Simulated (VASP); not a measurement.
Input:

```
CELL_PARAMETERS angstrom
      3.97000     0.00000     0.00000
      0.00000     3.97000     0.00000
      0.00000     0.00000     3.97000
ATOMIC_POSITIONS crystal
  Ti 0.50000 0.50000 0.50000
  Pb 0.00000 0.00000 0.00000
  O  0.50000 0.00000 0.50000
  O  0.00000 0.50000 0.50000
  O  0.50000 0.50000 0.00000
```

Computed with PBEsol GGA, VASP's PBE PAW potentials (set 64) (plane waves; VASP). Run with 400 eV cut-off, 4×4×4 Γ-centred mesh, Fermi-Dirac smearing of 0.010 eV, potentials Ti_sv Pb_d O.

Unless said otherwise, spin-orbit coupling is left out, though it shifts the bands of the heavy elements here.

Give the energies of bands 13 to 25 at the high-symmetry points, in eV from the valence-band maximum.

| band | Γ | X | M | R |
|---|---|---|---|---|
| 13 | -5.97 | -7.21 | -7.74 | -5.74 |
| 14 | -3.81 | -4.54 | -4.63 | -5.33 |
| 15 | -3.81 | -3.12 | -4.32 | -5.33 |
| 16 | -3.81 | -3.12 | -2.99 | -5.33 |
| 17 | -1.42 | -2.75 | -2.99 | -4.85 |
| 18 | -1.42 | -2.75 | -2.59 | -4.30 |
| 19 | -1.42 | -1.66 | -2.59 | -4.30 |
| 20 | -0.94 | -0.92 | -2.07 | -0.31 |
| 21 | -0.94 | -0.92 | -1.54 | -0.31 |
| 22 | -0.94 | 0.00 | -0.27 | -0.31 |
| 23 | 1.59 | 1.60 | 3.27 | 3.56 |
| 24 | 1.59 | 2.65 | 3.27 | 3.56 |
| 25 | 1.59 | 3.25 | 3.92 | 3.56 |

The gap is indirect, 1.59 eV, from the valence maximum at X to the conduction minimum at Γ-X at 0.11.

The structure is a typed PbTiO3 crystal (Pm-3m). The cell was not relaxed at this level.
